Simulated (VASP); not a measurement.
OSZICAR of a VASP run on ZnTe (zinc blende):

### OSZICAR
```
       N       E                     dE             d eps       ncg     rms          rms(c)
DAV:   1     0.806085691146E+02    0.80609E+02   -0.85758E+03   754   0.147E+03
DAV:   2    -0.103459571610E+01   -0.81643E+02   -0.79005E+02   779   0.263E+02
DAV:   3    -0.556772931443E+01   -0.45331E+01   -0.45123E+01   944   0.637E+01
DAV:   4    -0.563110704337E+01   -0.63378E-01   -0.63365E-01   941   0.741E+00
DAV:   5    -0.563203402852E+01   -0.92699E-03   -0.92698E-03   929   0.736E-01    0.483E+00
DAV:   6    -0.544771234668E+01    0.18432E+00   -0.68505E-01   942   0.250E+01    0.379E+00
DAV:   7    -0.543562178590E+01    0.12091E-01   -0.12776E-01   834   0.422E+00    0.152E+00
DAV:   8    -0.543468244387E+01    0.93934E-03   -0.52453E-03   958   0.718E-01    0.402E-01
DAV:   9    -0.543500401332E+01   -0.32157E-03   -0.11766E-03   809   0.387E-01    0.137E-01
DAV:  10    -0.543503831158E+01   -0.34298E-04   -0.10914E-04   917   0.113E-01    0.102E-01
DAV:  11    -0.543513138073E+01   -0.93069E-04   -0.14783E-04   794   0.761E-02    0.235E-02
DAV:  12    -0.543513403484E+01   -0.26541E-05   -0.85425E-06   909   0.409E-02    0.234E-02
DAV:  13    -0.543513420153E+01   -0.16669E-06   -0.89111E-07   809   0.790E-03    0.179E-02
DAV:  14    -0.543513448134E+01   -0.27982E-06   -0.13339E-06   794   0.734E-03    0.245E-03
DAV:  15    -0.543513452908E+01   -0.47742E-07   -0.73977E-08   627   0.253E-03
   1 F= -.54351345E+01 E0= -.54351345E+01  d E =0.000000E+00
```

Problem. Which electronic solver shows in the log?

Solution. It is blocked Davidson (ALGO = Normal, or the opening steps of other solvers). The INCAR had ALGO = Normal.

Problem. Can the final energy be trusted as converged?

Solution. Self-consistency was reached. It stopped with EDIFF = 1E-7, NELM = 100 (AM05 GGA, plane waves, VASP's PBE PAW potentials (set 64)).

The compound is ZnTe in the zinc blende structure. It was relaxed first.
